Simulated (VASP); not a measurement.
Calculation: PBE GGA, VASP's PBE PAW potentials (set 64) (plane waves; VASP 6.6.1).

Input for VASP

POSCAR:
```
Al35TiN35
1
    4.6932676572    -8.1289780179     0.0000000000
    4.6932676572     8.1289780179     0.0000000000
    0.0000000000     0.0000000000    10.0192026156
Al N Ti
35 35 1
Direct
  0.2231711150   0.1108855079   0.2491140477
  0.1098192336   0.2201038170   0.9978151311
  0.2236536045   0.1101097191   0.7522227190
  0.1080837243   0.2075687593   0.5068261122
  0.2258098598   0.4463384886   0.2271646846
  0.1099779640   0.5565141093   0.9976786455
  0.2216543000   0.4441415268   0.7508412467
  0.1080168897   0.5673617700   0.5066740758
  0.2233032097   0.7790906804   0.2490671007
  0.1104002317   0.8885183662   0.0006764438
  0.2236728400   0.7802952304   0.7521379268
  0.1092186353   0.8880577825   0.5013143293
  0.5558742793   0.1114381972   0.2501210831
  0.4448203350   0.2220337836   0.9995416187
  0.5558377108   0.1113502067   0.7503491924
  0.4453074448   0.2204051639   0.5007782389
  0.5575780422   0.4424222803   0.2480417371
  0.4476937943   0.5572626445   0.9959087703
  0.5555295331   0.4443009558   0.7492711068
  0.5575137475   0.7820512530   0.2480963494
  0.4449298051   0.8896191463   0.9994862272
  0.5554733994   0.7778974233   0.7491575109
  0.4453094476   0.8918020461   0.5007979011
  0.8891977723   0.1117763712   0.2499106641
  0.7770624696   0.2218643463   0.0006640294
  0.8859940358   0.1095261658   0.7515175944
  0.7794562934   0.2231280793   0.5009678566
  0.8892976008   0.4441850182   0.2497941748
  0.7781776489   0.5559472278   0.0000879817
  0.8861866732   0.4432746373   0.7514988984
  0.7772016516   0.5560518115   0.5004676335
  0.8891053759   0.7779041001   0.2498146591
  0.7780441770   0.8888433711   0.0001198263
  0.8884033724   0.7775376639   0.7506494747
  0.7772798260   0.8879626838   0.5005329309
  0.2230390797   0.1084306748   0.4408754660
  0.1114686520   0.2221601570   0.1911238292
  0.2222082532   0.1106706261   0.9422472213
  0.1101158897   0.2205476179   0.6946718347
  0.1115173258   0.5561448697   0.1910403156
  0.2219966670   0.4442950306   0.9444763794
  0.1102630615   0.5563758565   0.6945537358
  0.2230577213   0.7815032910   0.4408124216
  0.1109081431   0.8887864813   0.1915916182
  0.2223545679   0.7783762225   0.9421719604
  0.1108338883   0.8887822455   0.6920123207
  0.5581373328   0.1124783860   0.4417078696
  0.4442236889   0.2215524740   0.1903998385
  0.5557018913   0.1112776404   0.9412393317
  0.4442289831   0.2218340708   0.6916853073
  0.5577570541   0.4391965604   0.4384272456
  0.4498987169   0.5584323044   0.1905928536
  0.5563831524   0.4441449529   0.9408142237
  0.4418085923   0.5542269789   0.6939208151
  0.5578123311   0.7854130036   0.4384986582
  0.4443426704   0.8896719824   0.1903907502
  0.5563441824   0.7789820037   0.9406752257
  0.4442417689   0.8892286800   0.6916406063
  0.8929030572   0.1140110466   0.4417678423
  0.7782776306   0.2225250584   0.1922663510
  0.8881858734   0.1108655964   0.9419621917
  0.7781066486   0.2224634783   0.6916470305
  0.8928596899   0.4456419460   0.4416446612
  0.7793720569   0.5558575577   0.1914208866
  0.8882696672   0.4440093395   0.9419030792
  0.7776377609   0.5555495226   0.6910668625
  0.8883638508   0.7776151669   0.4415107430
  0.7792418554   0.8901581969   0.1914624207
  0.8887014695   0.7777032143   0.9415456798
  0.7776168510   0.8887238108   0.6910222304
  0.4221699311   0.5445466208   0.4880702697
```

### INCAR
```
SYSTEM=Al35TiN35
PREC=Normal; ENCUT=400; LREAL=Auto
LASPH=.True.; ISYM=0; NELECT=283.0
EDIFF=1E-6; NELM=100; NELMIN=4
ALGO=Fast; LMAXMIX=4
ISMEAR=0; SIGMA=0.05
GGA=PE
ISPIN=2; MAGMOM=71*0.0423; NUPDOWN=3
LWAVE=.True.; LCHARG=.False.; LORBIT=11
LHYPERFINE=.True.
```

**KPOINTS**
```
Automatic mesh
0
Gamma
1 1 1
0 0 0
```

POTCAR, in this order: Al N Ti (PBE.64 set). Program: vasp_gam. Read from the step before: WAVECAR.

Output of the run:

**OSZICAR**
```
       N       E                     dE             d eps       ncg     rms          rms(c)
DAV:   1    -0.529962207512E+03   -0.52996E+03   -0.61427E-05   888   0.295E-02    0.150E-02
RMM:   2    -0.529962203655E+03    0.38579E-05   -0.29296E-05   799   0.128E-02    0.190E-02
RMM:   3    -0.529962202033E+03    0.16220E-05   -0.60184E-06   719   0.679E-03    0.407E-03
RMM:   4    -0.529962201252E+03    0.78029E-06   -0.53039E-06   691   0.383E-03
   1 F= -.52996220E+03 E0= -.52996220E+03  d E =-.135222E-13  mag=     3.0000
```

File OUTCAR:
```
------------------------ aborting loop because EDIFF is reached ----------------------------------------
  FORCE on cell =-STRESS in cart. coord.  units (eV):
  Direction    XX          YY          ZZ          XY          YZ          ZX
  --------------------------------------------------------------------------------------
  Total      -16.2674962    -13.2950732    -27.4079394      2.3798259      0.9733273     -1.7136844
  in kB      -34.0923445    -27.8629368    -57.4397500      4.9874820      2.0398351     -3.5914266
  external PRESSURE =     -39.7983438 kB  Pullay stress =       0.0000000 kB
  volume of cell :      764.49
      direct lattice vectors                 reciprocal lattice vectors
     4.693267657 -8.128978018  0.000000000     0.106535582 -0.061508347  0.000000000
     4.693267657  8.128978018  0.000000000     0.106535582  0.061508347  0.000000000
     0.000000000  0.000000000 10.019202616     0.000000000  0.000000000  0.099808342
 POSITION                                       TOTAL-FORCE (eV/Angst)
 -----------------------------------------------------------------------------------
      1.56782     -0.91277      2.49592         0.016246     -0.018607      0.002478
      1.54842      0.89650      9.99731         0.000907     -0.005557     -0.002993
      1.56644     -0.92300      7.53667        -0.008964      0.001262      0.003838
      1.48144      0.80871      5.07799         0.005818     -0.000474      0.010271
      3.15457      1.79267      2.27601         0.011909     -0.016664     -0.011812
      3.12803      3.62988      9.99594        -0.001564      0.006961      0.005491
      3.12476      1.80859      7.52283        -0.011203      0.010346      0.003246
      3.16973      3.73400      5.07647         0.010135     -0.012290      0.018210
      4.70450      4.51798      2.49545         0.021188      0.006427      0.004551
      4.68819      6.32531      0.00678         0.011681     -0.000785     -0.004160
      4.71189      4.52477      7.53582         0.000692      0.006469      0.005392
      4.68049      6.33117      5.02277        -0.014539      0.002653      0.007795
      3.13188     -3.61281      2.50601         0.013985     -0.012107      0.003338
      3.12972     -1.81103     10.01461        -0.002308     -0.009544     -0.006463
      3.13129     -3.61323      7.51790         0.005936     -0.008129      0.010909
      3.12437     -1.82823      5.01740         0.000975     -0.002670      0.001468
      4.69327     -0.93610      2.48518        -0.004654     -0.002085     -0.013018
      4.71653      0.89068      9.97821        -0.006868     -0.004241     -0.015349
      4.69247     -0.90417      7.50710        -0.014333      0.001070      0.010498
      6.28694      1.82526      2.48573         0.000994     -0.006725     -0.008475
      6.26340      3.61487     10.01406         0.006816      0.013257     -0.003443
      6.25787      1.80808      7.50596        -0.003732      0.018280      0.005231
      6.27542      3.62953      5.01760        -0.000941     -0.008189     -0.003986
      4.69784     -6.31964      2.50391        -0.002157     -0.004619     -0.004342
      4.68823     -4.51319      0.00665         0.014004     -0.002481     -0.000021
      4.67224     -6.31189      7.52961         0.005852      0.007680      0.010905
      4.70540     -4.52238      5.01930        -0.014760      0.007736      0.007534
      6.25839     -3.61831      2.50274        -0.000328      0.011639      0.001721
      6.26141     -1.80651      0.00088        -0.012013     -0.000535     -0.006602
      6.23952     -3.60042      7.52942        -0.009614     -0.004334      0.005449
      6.25732     -1.79772      5.01429         0.010136     -0.012253     -0.005844
      7.82372     -0.90395      2.50294        -0.005527      0.006594      0.000037
      7.82315      0.90068      0.00120         0.002701      0.003895     -0.006573
      7.81871     -0.90122      7.52091        -0.007504      0.006190      0.001685
      7.81543      0.89974      5.01494         0.012178      0.004641     -0.011907
      1.55568     -0.93165      4.41722        -0.002977      0.005493     -0.007382
      1.56581      0.89981      1.91491        -0.011681     -0.006502     -0.001481
      1.56229     -0.90669      9.44057        -0.002467     -0.001371     -0.006057
      1.55189      0.89770      6.96006        -0.007377     -0.005751     -0.001464
      3.13352      3.61437      1.91407         0.005799      0.008696     -0.004728
      3.12709      1.80706      9.46290        -0.016977      0.018359      0.005009
      3.12871      3.62644      6.95887        -0.006002      0.007841      0.000566
      4.71467      4.53959      4.41659        -0.009166     -0.001702     -0.003552
      4.69183      6.32336      1.91960         0.019002     -0.004877      0.019665
      4.69670      4.51989      9.43981        -0.011479      0.000237     -0.005380
      4.69147      6.32393      6.93341        -0.007124      0.006347     -0.021892
      3.14738     -3.62275      4.42556        -0.013308      0.014812     -0.006813
      3.12467     -1.81009      1.90765        -0.005639     -0.008123      0.025855
      3.13031     -3.61271      9.43047         0.019213     -0.014860      0.002542
      3.12601     -1.80784      6.93014        -0.005768      0.000497     -0.019085
      4.67897     -0.96378      4.39269         0.008124      0.001745      0.010471
      4.73237      0.88227      1.90959         0.001388     -0.003522      0.002055
      4.69575     -0.91238      9.42621        -0.007427     -0.006071     -0.010895
      4.67466      0.91385      6.95253        -0.006986      0.006117     -0.016577
      6.30412      1.85016      4.39341         0.002631      0.002111      0.008222
      6.26089      3.62007      1.90756        -0.003291      0.005956      0.019984
      6.26704      1.80982      9.42482         0.003685      0.009828     -0.002959
      6.25833      3.61729      6.92969        -0.000122     -0.000958     -0.013748
      4.72572     -6.33160      4.42616         0.011503      0.005621     -0.003413
      4.69703     -4.51770      1.92636         0.020152     -0.013947     -0.001898
      4.68882     -6.31882      9.43771         0.003769      0.000345     -0.003312
      4.69594     -4.51681      6.92975        -0.007610     -0.000552     -0.010369
      6.28195     -3.63542      4.42493         0.005612     -0.010420      0.002844
      6.26659     -1.81694      1.91788        -0.008015     -0.006946      0.016325
      6.25274     -3.61138      9.43712         0.009683     -0.004332      0.002713
      6.25700     -1.80535      6.92394        -0.011843      0.002618     -0.020811
      7.81889     -0.90027      4.42359        -0.006721     -0.006680      0.006292
      7.83494      0.90164      1.91830         0.013484      0.008088      0.014305
      7.82088     -0.90230      9.43354         0.008357     -0.004507      0.011010
      7.82058      0.90319      6.92349        -0.005773      0.015859     -0.008665
      4.53706      0.99480      4.89007        -0.005788     -0.002259      0.007567
 -----------------------------------------------------------------------------------
    total drift:                                0.019254     -0.014508      0.012410
  FREE ENERGIE OF THE ION-ELECTRON SYSTEM (eV)
  ---------------------------------------------------
  free  energy   TOTEN  =      -529.9622012523 eV

  energy  without entropy=     -529.9622012523  energy(sigma->0) =     -529.96220125

 total charge

# of ion       s       p       d       tot
------------------------------------------
    1        0.358   0.429   0.000   0.787
    2        0.360   0.432   0.000   0.792
    3        0.360   0.433   0.000   0.793
    4        0.382   0.412   0.000   0.794
    5        0.377   0.421   0.000   0.798
    6        0.360   0.432   0.000   0.792
    7        0.356   0.427   0.000   0.783
    8        0.382   0.412   0.000   0.794
    9        0.358   0.429   0.000   0.787
   10        0.360   0.432   0.000   0.792
   11        0.360   0.433   0.000   0.794
   12        0.363   0.437   0.000   0.800
   13        0.359   0.430   0.000   0.788
...
```
(Selected blocks of OUTCAR.)

OUTCAR:
```
 val. band max:        8.1633461877   @ k =   0.0000   0.0000   0.0000

 cond. band min:       7.1627486471   @ k =   0.0000   0.0000   0.0000


 Fermi energy:         8.4301902487

 spin component 1

 k-point     1 :       0.0000    0.0000    0.0000
  band No.  band energies     occupation
      1      -9.1862      1.00000
      2      -8.3821      1.00000
      3      -8.3291      1.00000
      4      -8.1171      1.00000
      5      -8.0286      1.00000
      6      -7.9910      1.00000
      7      -7.9573      1.00000
      8      -7.9380      1.00000
      9      -7.8758      1.00000
     10      -7.5107      1.00000
     11      -7.4768      1.00000
     12      -7.4515      1.00000
     13      -7.4395      1.00000
     14      -7.3573      1.00000
     15      -7.3432      1.00000
     16      -7.3136      1.00000
     17      -7.3044      1.00000
     18      -7.3012      1.00000
     19      -7.2954      1.00000
     20      -7.2586      1.00000
     21      -7.1687      1.00000
     22      -6.9456      1.00000
     23      -6.8628      1.00000
     24      -6.8343      1.00000
     25      -6.7953      1.00000
     26      -6.7421      1.00000
     27      -6.7033      1.00000
     28      -6.7030      1.00000
     29      -6.6880      1.00000
     30      -6.6541      1.00000
     31      -6.6301      1.00000
     32      -6.6164      1.00000
     33      -6.5554      1.00000
     34      -6.5375      1.00000
     35      -6.5363      1.00000
     36       0.0081      1.00000
     37       0.4745      1.00000
     38       1.0048      1.00000
     39       1.0298      1.00000
     40       1.0410      1.00000
     41       1.0655      1.00000
     42       1.0952      1.00000
     43       1.1098      1.00000
     44       1.1113      1.00000
     45       1.1214      1.00000
     46       1.1223      1.00000
     47       1.1225      1.00000
     48       1.1651      1.00000
     49       1.1773      1.00000
...
```

At this cut-off the stress carries a Pulay error, which pulls relaxed volumes low. The cell is charged, with a uniform compensating background.  The supercell is sampled at Γ alone, which is coarse: total energies, pressure and levels can be off, energies of defects by several tenths of an eV.

The cell is a supercell with a defect, built from AlN (wurtzite): Ti_Al-vac_N, charge +1. NUPDOWN holds the total moment at 3 μB, a high-spin state. Its highest filled level (spin up, 8.16 eV) lies above the lowest empty one (spin down, 7.16 eV), so this is an excited state held by the constraint, not the ground state, and the two band edges printed don't give a gap.
